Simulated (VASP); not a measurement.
# Si8BC8N in VASP: further runs

The runs below take Si8BC8N through single point, molecular dynamics, with PBE.

Program: VASP 6.6.1. These are calculated values, not measurements. Logs are shortened: lines on timing, memory, paths and dates and some standing lists are left out, and cuts for length are marked.

**1. The cell of the first run**

The cell holds a disordered packing, 18 atoms: a = 5.587 Å, b = 5.720 Å, c = 6.073 Å, α = 90.21°, β = 90.81°, γ = 92.30°.

**2. Single point, PBE**

Contents of INCAR:

```
PREC = Accurate
ENCUT = 520
EDIFF = 1E-6
ISMEAR = -1
SIGMA = 0.2482
LREAL = False
LASPH = True
NELM = 120
ALGO = Normal
ISIF = 2
LWAVE = False
LCHARG = False
GGA = PE
NBANDS = 51
GGA_COMPAT = False
```

Contents of KPOINTS:

```
Automatic mesh
0
Gamma
  4 4 4
```

Contents of POSCAR:

```
Si8BC8N
1.0
    5.5858750000     -0.1133160000     -0.0411110000
   -0.1133160000      5.7189320000     -0.0113280000
   -0.0411110000     -0.0113280000      6.0730380000
Si C B N
8 8 1 1
Direct
    0.6565833614      0.7432713847      0.7146395644
    0.2662839253      0.2499654955      0.0652259521
    0.9384833793      0.0486549270      0.3257793250
    0.5542032963      0.2478952635      0.4870365480
    0.6988816945      0.6026003540      0.1485224858
    0.1542369602      0.3176192623      0.5873803120
    0.1067728087      0.6140796959      0.1183420038
    0.6595564002      0.3553764619      0.8815608326
    0.7110874108      0.0195293043      0.5309812673
    0.6481246583      0.9410177898      0.1326645886
    0.6725468960      0.9521232607      0.9121972968
    0.0906694879      0.0724802491      0.8454198437
    0.1561643793      0.7934375475      0.8263529477
    0.5340941197      0.8889744176      0.3343840983
    0.2444223204      0.7056229300      0.6436879169
    0.8636295091      0.1292358771      0.9061875305
    0.2956748467      0.8163099272      0.4259997621
    0.6890329023      0.4905249127      0.3912943089
```

Potentials or basis: VASP PAW PBE potentials, release 64 (Si, C, B, N).

Command:

```console
$ cat potpaw_PBE.64/Si/POTCAR potpaw_PBE.64/C/POTCAR potpaw_PBE.64/B/POTCAR potpaw_PBE.64/N/POTCAR > POTCAR
$ mpirun -np 1 vasp_std > vasp.out
```

OUTCAR:

```text
PREC = Accurate
   ENCUT = 520
   EDIFF = 1E-6
   ISMEAR = -1
   LREAL = False
   LASPH = True
   NELM = 120
   ISIF = 2
   GGA = PE

 ion  position               nearest neighbor table
   1  0.657  0.743  0.715-  11 1.69   9 1.95  15 2.34   8 2.44  18 2.45  14 2.55   5 2.77
   2  0.266  0.250  0.065-  12 1.91   7 2.32  16 2.51   8 2.53   3 2.67   6 2.99   4 3.01   5 3.12

   3  0.938  0.049  0.326-   9 1.80  10 2.06  14 2.40   6 2.47  17 2.51   2 2.67   4 2.67   7 2.97
                             5 3.02
   4  0.554  0.248  0.487-   9 1.62  18 1.66  14 2.25   6 2.37   8 2.53   3 2.67   5 2.99   2 3.01

   5  0.699  0.603  0.149-  18 1.61  10 1.97   8 2.15  14 2.22   7 2.29  11 2.47   1 2.77   4 2.99
                             3 3.02   2 3.12
   6  0.154  0.318  0.587-  12 2.13  15 2.28   4 2.37   3 2.47   2 2.99
   7  0.107  0.614  0.118-  13 2.07   5 2.29   2 2.32  17 2.40   3 2.97
   8  0.660  0.355  0.882-  16 1.76   5 2.15  11 2.32   1 2.44   4 2.53   2 2.53
   9  0.711  0.020  0.531-   4 1.62  14 1.69   3 1.80   1 1.95
  10  0.648  0.941  0.133-  11 1.35  14 1.42   5 1.97   3 2.06
  11  0.673  0.952  0.912-  10 1.35  16 1.44   1 1.69   8 2.32   5 2.47
  12  0.091  0.072  0.845-  16 1.38  13 1.66   2 1.91   6 2.13
  13  0.156  0.793  0.826-  15 1.33  12 1.66   7 2.07
  14  0.534  0.889  0.334-  10 1.42  17 1.50   9 1.69   5 2.22   4 2.25   3 2.40   1 2.55
  15  0.244  0.706  0.644-  13 1.33  17 1.49   6 2.28   1 2.34
  16  0.864  0.129  0.906-  12 1.38  11 1.44   8 1.76   2 2.51
  17  0.296  0.816  0.426-  15 1.49  14 1.50   7 2.40   3 2.51
  18  0.689  0.491  0.391-   5 1.61   4 1.66   1 2.45

  LATTYP: Found a triclinic cell.
 ALAT       =     9.9735693333
 B/A-ratio  =     0.6089282091
 C/A-ratio  =     0.5601981919
 COS(alpha) =     0.0140877759
 COS(beta)  =     0.5457964495
 COS(gamma) =     0.6189485693

  Lattice vectors:

 A1 = (  -5.5136700000,  -5.6169440000,   6.1254770000)
 A2 = (  -0.0411110000,  -0.0113280000,   6.0730380000)
 A3 = (  -5.5858750000,   0.1133160000,   0.0411110000)

Analysis of symmetry for initial positions (statically):
=====================================================================
 Subroutine PRICEL returns:
 Original cell was already a primitive cell.

 Routine SETGRP: Setting up the symmetry group for a
 triclinic supercell.

 Subroutine GETGRP returns: Found  1 space group operations
 (whereof  1 operations were pure point group operations)
 out of a pool of  2 trial point group operations.

The static configuration has the point symmetry C_1 .

Analysis of symmetry for dynamics (positions and initial velocities):
=====================================================================
 Subroutine PRICEL returns:
 Original cell was already a primitive cell.

 Routine SETGRP: Setting up the symmetry group for a
 triclinic supercell.

 Subroutine GETGRP returns: Found  1 space group operations
 (whereof  1 operations were pure point group operations)
 out of a pool of  2 trial point group operations.

The dynamic configuration has the point symmetry C_1 .

 Subroutine INISYM returns: Found  1 space group operations
 (whereof  1 operations are pure point group operations),
 and found     1 'primitive' translations

----------------------------------------------------------------------------------------

                                     Primitive cell

  volume of cell :     193.9162

  direct lattice vectors                    reciprocal lattice vectors
     5.585875000 -0.113316000 -0.041111000     0.179103995  0.003551215  0.001219056
    -0.113316000  5.718932000 -0.011328000     0.003551215  0.174928881  0.000350333
    -0.041111000 -0.011328000  6.073038000     0.001219056  0.000350333  0.164671139

  length of vectors
     5.587175507  5.720065739  6.073187712     0.179143345  0.174965275  0.164676024

  position of ions in fractional coordinates (direct lattice)
     0.656583361  0.743271385  0.714639564
     0.266283925  0.249965495  0.065225952
     0.938483379  0.048654927  0.325779325
     0.554203296  0.247895263  0.487036548
     0.698881695  0.602600354  0.148522486
     0.154236960  0.317619262  0.587380312
[... 10 lines left out ...]
     0.295674847  0.816309927  0.425999762
     0.689032902  0.490524913  0.391294309

  ion indices of the primitive-cell ions
   primitive index   ion index
                 1           1
                 2           2
                 3           3
                 4           4
                 5           5
                 6           6
[... 10 lines left out ...]
                17          17
                18          18

----------------------------------------------------------------------------------------

 KPOINTS: Automatic mesh

Automatic generation of k-mesh.
 Grid dimensions read from file:
 generate k-points for:    4    4    4

 Generating k-lattice:

  Cartesian coordinates                     Fractional coordinates (reciprocal lattice)
     0.044775999  0.000887804  0.000304764     0.250000000 -0.000000000  0.000000000
     0.000887804  0.043732220  0.000087583    -0.000000000  0.250000000  0.000000000
     0.000304764  0.000087583  0.041167785    -0.000000000 -0.000000000  0.250000000

  Length of vectors
     0.044785836  0.043741319  0.041169006

  Shift w.r.t. Gamma in fractional coordinates (k-lattice)
     0.000000000  0.000000000  0.000000000

 Subroutine IBZKPT returns following result:
 ===========================================

 Found     36 irreducible k-points:

 Following reciprocal coordinates:
            Coordinates               Weight
  0.000000  0.000000  0.000000      1.000000
  0.250000  0.000000  0.000000      2.000000
  0.500000  0.000000  0.000000      1.000000
 -0.000000  0.250000  0.000000      2.000000
  0.250000  0.250000  0.000000      2.000000
  0.500000  0.250000  0.000000      2.000000
[... 16 lines left out ...]
 -0.000000 -0.250000  0.250000      2.000000
  0.250000 -0.250000  0.250000      2.000000
 [... further k-points ...]
   k-points           NKPTS =     36   k-points in BZ     NKDIM =     36   number of bands    NBANDS=     51
   number of dos      NEDOS =    301   number of ions     NIONS =     18
   total plane-waves  NPLWV =  96768
   dimension x,y,z NGX =    42 NGY =   48 NGZ =   48
   dimension x,y,z NGXF=    84 NGYF=   96 NGZF=   96
   ions per type =               8   8   1   1
   NGX,Y,Z   is equivalent  to a cutoff of  12.50, 13.95, 13.14 a.u.
   NGXF,Y,Z  is equivalent  to a cutoff of  24.99, 27.90, 26.28 a.u.
 SYSTEM =  unknown system
   PREC   = accura    normal or accurate (medium, high low for compatibility)
   ISTART =      0    job   : 0-new  1-cont  2-samecut
   ICHARG =      2    charge: 1-file 2-atom 10-const
   ISPIN  =      1    spin polarized calculation?
   LNONCOLLINEAR =      F non collinear calculations
   LSORBIT =      F    spin-orbit coupling
   LASPH  =      T    aspherical Exc in radial PAW
   ENCUT  =  520.0 eV  38.22 Ry    6.18 a.u.  10.39 10.64 11.29*2*pi/ulx,y,z
   NELM   =    120;   NELMIN=  2; NELMDL= -5     # of ELM steps
   EDIFF  = 0.1E-05   stopping-criterion for ELM
   LREAL  =      F    real-space projection
   EDIFFG = 0.1E-04   stopping-criterion for IOM
   NSW    =      0    number of steps for IOM
   IBRION =     -1    ionic relax: 0-MD 1-quasi-New 2-CG
   NFREE  =      0    steps in history (QN), initial steepest desc. (CG)
   ISIF   =      2    stress and relaxation
   ISYM   =      2    0-nonsym 1-usesym 2-fastsym
   POTIM  = 0.5000    time-step for ionic-motion
   TEBEG  =    0.0;   TEEND  =   0.0 temperature during run
   PSTRESS=    0.0 pullay stress
   NELECT =      72.0000    total number of electrons
   NUPDOWN=      -1.0000    fix difference up-down
   EMIN   =  10.00;   EMAX   =-10.00  energy-range for DOS
   EFERMI =   0.00;   METHOD = LEGACY
   ISMEAR =    -1;   SIGMA  =   0.25  broadening in eV -4-tet -1-fermi 0-gaus
   EFERMI_NEDOS =   21; number of points for ismear=-14 and -15
   IALGO  =     38    algorithm
   IMIX   =      4    mixing-type and parameters
     AMIX     =   0.40;   BMIX     =  1.00
     AMIX_MAG =   1.60;   BMIX_MAG =  1.00
  volume/ion in A,a.u.               =      10.77        72.70
  Fermi-wavevector in a.u.,A,eV,Ry     =   1.176651  2.223548 18.837367  1.384507
  Thomas-Fermi vector in A             =   2.313011
   LORBIT       =      0    0 simple, 1 ext, 2 COOP (PROOUT), +10 PAW based schemes
   GGA     = PE    functional components
   LHFCALC =     F    Hartree Fock is set to
   AEXX    =    0.0000 exact exchange contribution
   IVDW    =     0    specifies the selected vdW correction
   LEPSILON=     F    determine dielectric tensor
   LRPA    =     F    only Hartree local field effects (RPA)
 non-spin polarized calculation
  energy-cutoff  :      520.00
  volume of cell :      193.92
 maximum number of plane-waves:      5240
 NGX is ok and might be reduce to    42
   NGX = 21   NGY = 21   NGZ = 23

 number of electron      71.9999998 magnetization

 Free energy of the ion-electron system (eV)
  ---------------------------------------------------
  ext. energy  EPLUGINS =         0.00000000
  ---------------------------------------------------
  free energy    TOTEN  =      -114.32152145 eV

  energy without entropy =     -113.39724369  energy(sigma->0) =     -113.85938257

 E-fermi :   8.1604     XC(G=0): -11.1181

 val. band max:        8.1400924561   @ k =   0.0000   0.2500   0.2500
 cond. band min:       8.1721374787   @ k =   0.5000   0.2500   0.5000
 fundamental gap:      0.0320450226
 Fermi energy:         8.1604371912

 k-point     1 :       0.0000    0.0000    0.0000
  band No.  band energies     occupation
      1     -10.7129      2.00000
      2      -8.8739      2.00000
      3      -7.8619      2.00000
      4      -7.3797      2.00000
      5      -6.4926      2.00000
      6      -5.4262      2.00000
[... 40 lines left out ...]
     47      12.4797      0.00000
     48      12.6405      0.00000
[... 1171 lines left out ...]
     47      12.2738      0.00000
     48      12.7309      0.00000

 [... further k-points ...]

 [bands above 48 left out]

------------------------ aborting loop because EDIFF is reached ----------------------------------------

  FORCE on cell =-STRESS in cart. coord.  units (eV):
  Direction    XX          YY          ZZ          XY          YZ          ZX
  --------------------------------------------------------------------------------------
  -------------------------------------------------------------------------------------
  Total       19.4885813     18.7027565     34.2037720     -3.9074129      0.6890061     -4.9070759
  in kB      161.0188623    154.5262078    282.5989418    -32.2838884      5.6927171    -40.5433191
  external PRESSURE =     199.3813373 kB  Pullay stress =       0.0000000 kB

 VOLUME and BASIS-vectors are now :
 -----------------------------------------------------------------------------
  energy-cutoff  :      520.00
  volume of cell :      193.92
      direct lattice vectors                 reciprocal lattice vectors
     5.585875000 -0.113316000 -0.041111000     0.179103995  0.003551215  0.001219056
    -0.113316000  5.718932000 -0.011328000     0.003551215  0.174928881  0.000350333
    -0.041111000 -0.011328000  6.073038000     0.001219056  0.000350333  0.164671139

 POSITION                                       TOTAL-FORCE (eV/Angst)
 -----------------------------------------------------------------------------------
      3.55399      4.16822      4.30462        -0.442837     -1.893812     -3.850640
      1.45642      1.39862      0.38234         0.675341     -0.038432      0.300520
      5.22334      0.16822      1.93934         2.877787      0.065723     -0.655096
      3.04760      1.34938      2.93220        -4.656217      4.980729      0.234295
      3.82948      3.36535      0.86642         0.842279      1.431813      0.428702
      0.80141      1.79231      3.55724         1.274333      0.331149      0.383278
[... 10 lines left out ...]
      1.54159      4.63009      2.56571        -2.121520     -0.756620     -2.582757
      3.77718      2.72277      2.34246         0.382958     -0.509753      2.456569
 -----------------------------------------------------------------------------------
    total drift:                                0.000065      0.000230      0.000296

  FREE ENERGIE OF THE ION-ELECTRON SYSTEM (eV)
  ---------------------------------------------------
  free  energy   TOTEN  =      -114.3215214475 eV

  energy  without entropy=     -113.3972436884  energy(sigma->0) =     -113.85938257
```

It took 5.9 min on 1 thread of Intel Xeon 8481C, shared host; peak memory 0.48 GiB.

Results:

- Free energy: -114.3215 eV
- Pressure: 19.9 GPa
- Largest force: 8.170 eV/Å
- Band gap on the k mesh: zero (bands 36 and 37 overlap by 0.20 eV)

Forces on the atoms (eV/Å):
```
Si  -0.443 -1.894 -3.851
Si   0.675 -0.038  0.301
Si   2.878  0.066 -0.655
Si  -4.656  4.981  0.234
Si   0.842  1.432  0.429
Si   1.274  0.331  0.383
Si   1.369  1.948 -0.935
Si  -2.248  0.679 -1.696
C    1.507 -7.980 -0.893
C    0.548 -1.047  3.754
C   -0.989  1.138  2.149
C    2.534 -1.270 -0.951
C   -2.580  2.762  3.799
C   -0.756  2.681  0.247
C    1.536 -2.109 -1.122
C    0.247 -0.412 -1.067
B   -2.122 -0.757 -2.583
N    0.383 -0.510  2.457
```

Caveat: the atoms stand as in a frame of molecular dynamics.

**3. Single point, PBE**

This run uses another cell than the first one, of 11.38 Å³/atom.

Contents of INCAR:

```
PREC = Accurate
ENCUT = 520
EDIFF = 1E-6
ISMEAR = 0
SIGMA = 0.1
LREAL = Auto
LASPH = T
NELM = 100
ALGO = Normal
ISIF = 2
LWAVE = F
LCHARG = T
GGA = PE
LELF = T
LVHAR = T
NBANDS = 51
ISYM = 0
```

Contents of KPOINTS:

```
Automatic mesh
0
Gamma
  3 2 2
  0 0.5 0.5
```

Contents of POSCAR:

```
Si8BC8N
1.0
    5.9501883057     -0.2564838027     -0.0754602186
   -0.2722781880      5.3683561276      0.2670230557
   -0.0720892892      0.2862138514      6.4428292032
Si C B N
8 8 1 1
Direct
    0.6179358159      0.6120584873      0.6019857880
    0.2827233745      0.1340617887      0.0531994296
    0.9952970314      0.9914284133      0.3605807994
    0.5683311698      0.1425202115      0.4666879108
    0.7766582539      0.5706276735      0.1533301855
    0.2319658114      0.2410224722      0.5932848085
    0.1637012405      0.5373052389      0.0826834959
    0.6044862555      0.3352201520      0.8958779656
    0.7856841171      0.9299708469      0.5883909936
    0.7204392123      0.9165224643      0.1535236736
    0.7483790012      1.0411010325      0.9432078427
    0.1435279809     -0.0318453706      0.8210879197
    0.2119127944      0.7102326555      0.7970534349
    0.4824661156      0.9593285229      0.2440189340
    0.2767224696      0.6102374640      0.6033272006
    0.8905032648     -0.0193425073      0.7917214169
    0.2666915005      0.7520091339      0.3480781143
    0.6968363579      0.4452287866      0.4015546487
```

Potentials or basis: VASP PAW PBE potentials, release 64 (Si, C, B, N).

Command:

```console
$ cat potpaw_PBE.64/Si/POTCAR potpaw_PBE.64/C/POTCAR potpaw_PBE.64/B/POTCAR potpaw_PBE.64/N/POTCAR > POTCAR
$ mpirun -np 1 vasp_std > vasp.out
```

Wall time 3.2 min (1 thread of Oxide Virtual Turin-like, shared host); peak memory 0.26 GiB.

The run converged. Its results:

```yaml
Free_energy: -124.6671 eV
Pressure: 0.0 GPa
Largest_force: 0.042 eV/Å
Band_gap_on_the_k_mesh: 0.15 eV (least direct gap 0.45 eV)
```

Forces in eV/Å, atoms in the order of the input:
```
Si   0.003 -0.016  0.015
Si   0.009  0.007 -0.010
Si  -0.005  0.010  0.004
Si   0.004  0.008 -0.012
Si   0.000 -0.014  0.004
Si   0.007 -0.007 -0.003
Si  -0.012 -0.005 -0.001
Si  -0.004  0.006  0.003
C   -0.011 -0.004 -0.028
C    0.015 -0.020  0.018
C    0.001  0.027 -0.010
C    0.020  0.018 -0.005
C   -0.006 -0.011  0.040
C   -0.020  0.013  0.018
C    0.010 -0.020 -0.026
C    0.002  0.003  0.003
B   -0.004  0.000 -0.010
N   -0.009  0.005  0.000
```

Levels at points of the mesh, in eV from the valence-band top:
```
           k point  band 32  band 33  band 34  band 35  band 36  band 37  band 38  band 39  band 40  band 41
(0.00, 0.25, 0.25)    -2.06    -1.80    -1.25    -1.01    -0.24     0.45     1.10     1.70     2.23     2.49
```

Caveat: the k points lie up to 0.59 Å⁻¹ apart; semilocal functionals underestimate gaps, and a narrow one can read as zero.

(Part 1 of 2 ends here.)

The gap in the log of VASP goes by the Fermi energy; the results here count the filled bands.